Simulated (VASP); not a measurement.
Here is the system:

```yaml
crystal:
  lattice:
    - [0.00000, 2.55920, 2.55920]
    - [2.55920, 0.00000, 2.55920]
    - [2.55920, 2.55920, 0.00000]
  atoms:
    - { symbol: Zr, position: [0.00000, 0.00000, 0.00000] }
    - { symbol: O, position: [0.25000, 0.25000, 0.25000] }
    - { symbol: O, position: [0.75000, 0.75000, 0.75000] }
```

All values below come from PBE GGA, VASP's PBE PAW potentials (set 64) (plane waves; VASP 6.6.1). Numerical set-up: 600 eV cut-off, 10×10×10 Γ-centred mesh, Gaussian smearing of 0.050 eV, potentials Zr_sv O.

Each row applies one change to this cell, which was relaxed at other settings and keeps the small stress of the first row; at a fixed cut-off the stress holds a Pulay part, so it need not integrate to ΔE exactly. Stress is in GPa, positive when the cell is compressed; gaps are those on the k-mesh, and 0.00 means metallic.

```json
[
 {"change": "none", "ΔE (meV/atom)": "0.0", "σxx": "-0.28", "σyy": "-0.28", "σzz": "-0.28", "largest shear component, with its sign (GPa)": "0.00", "largest force (eV/Å)": "0.000", "gap (eV)": "3.31"},
 {"change": "shear strain γ_xy = +0.5 % with the ions relaxed", "ΔE (meV/atom)": "0.0", "σxx": "-0.27", "σyy": "-0.27", "σzz": "-0.27", "largest shear component, with its sign (GPa)": "-0.32", "largest force (eV/Å)": "0.004", "gap (eV)": "3.31"},
 {"change": "shear strain γ_xy = -0.5 % with the ions relaxed", "ΔE (meV/atom)": "0.0", "σxx": "-0.27", "σyy": "-0.27", "σzz": "-0.27", "largest shear component, with its sign (GPa)": "0.32", "largest force (eV/Å)": "0.004", "gap (eV)": "3.31"},
 {"change": "shear strain γ_xy = +1.0 % with the ions relaxed", "ΔE (meV/atom)": "0.2", "σxx": "-0.26", "σyy": "-0.26", "σzz": "-0.27", "largest shear component, with its sign (GPa)": "-0.62", "largest force (eV/Å)": "0.000", "gap (eV)": "3.31"},
 {"change": "shear strain γ_xy = -1.0 % with the ions relaxed", "ΔE (meV/atom)": "0.2", "σxx": "-0.26", "σyy": "-0.26", "σzz": "-0.27", "largest shear component, with its sign (GPa)": "0.62", "largest force (eV/Å)": "0.000", "gap (eV)": "3.31"},
 {"change": "shear strain γ_xy = +1.5 % with the ions relaxed", "ΔE (meV/atom)": "0.5", "σxx": "-0.24", "σyy": "-0.24", "σzz": "-0.25", "largest shear component, with its sign (GPa)": "-0.93", "largest force (eV/Å)": "0.001", "gap (eV)": "3.31"},
 {"change": "shear strain γ_xy = -1.5 % with the ions relaxed", "ΔE (meV/atom)": "0.5", "σxx": "-0.24", "σyy": "-0.24", "σzz": "-0.25", "largest shear component, with its sign (GPa)": "0.93", "largest force (eV/Å)": "0.001", "gap (eV)": "3.31"},
 {"change": "shear strain γ_xy = +2.0 % with the ions relaxed", "ΔE (meV/atom)": "0.9", "σxx": "-0.21", "σyy": "-0.21", "σzz": "-0.24", "largest shear component, with its sign (GPa)": "-1.24", "largest force (eV/Å)": "0.000", "gap (eV)": "3.31"},
 {"change": "shear strain γ_xy = -2.0 % with the ions relaxed", "ΔE (meV/atom)": "0.9", "σxx": "-0.21", "σyy": "-0.21", "σzz": "-0.24", "largest shear component, with its sign (GPa)": "1.24", "largest force (eV/Å)": "0.000", "gap (eV)": "3.31"},
 {"change": "shear strain γ_xy = +2.5 % with the ions relaxed", "ΔE (meV/atom)": "1.3", "σxx": "-0.18", "σyy": "-0.18", "σzz": "-0.21", "largest shear component, with its sign (GPa)": "-1.55", "largest force (eV/Å)": "0.000", "gap (eV)": "3.31"},
 {"change": "shear strain γ_xy = -2.5 % with the ions relaxed", "ΔE (meV/atom)": "1.3", "σxx": "-0.18", "σyy": "-0.18", "σzz": "-0.21", "largest shear component, with its sign (GPa)": "1.55", "largest force (eV/Å)": "0.000", "gap (eV)": "3.31"},
 {"change": "shear strain γ_xy = +3.0 % with the ions relaxed", "ΔE (meV/atom)": "1.9", "σxx": "-0.13", "σyy": "-0.13", "σzz": "-0.19", "largest shear component, with its sign (GPa)": "-1.87", "largest force (eV/Å)": "0.000", "gap (eV)": "3.31"},
 {"change": "shear strain γ_xy = -3.0 % with the ions relaxed", "ΔE (meV/atom)": "1.9", "σxx": "-0.13", "σyy": "-0.13", "σzz": "-0.19", "largest shear component, with its sign (GPa)": "1.87", "largest force (eV/Å)": "0.000", "gap (eV)": "3.31"}
]
```

Failed runs are left out, and for metals the shear rows, which the mesh's noise covers.

The compound is ZrO2 in the fluorite structure, the high-temperature cubic form, which is unstable at 0 K; the monoclinic form is the stable one.
